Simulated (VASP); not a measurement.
Given:

```
TlCl
1.0
    3.83747     0.00000     0.00000
    0.00000     3.83747     0.00000
    0.00000     0.00000     3.83747
Tl Cl
1 1
Direct
  0.00056   0.99951   0.00148
  0.49944   0.50048   0.49851
```

All values below come from HSE06 screened hybrid, VASP's PBE PAW potentials (set 64) (plane waves; VASP 6.6.1). Settings: 300 eV cut-off, 6×6×6 Γ-centred mesh shifted by (0.5, 0.5, 0.5), Gaussian smearing of 0.010 eV, potentials Tl_d Cl.

Estimate the energy per atom (σ→0).

```yaml
energy per atom (σ→0): -3.591 eV/atom
```

Only differences to runs with the same potentials and settings are physical.

The structure comes from a computed database's TlCl entry; how it stands against other phases isn't given here. The cell was not relaxed at this level.
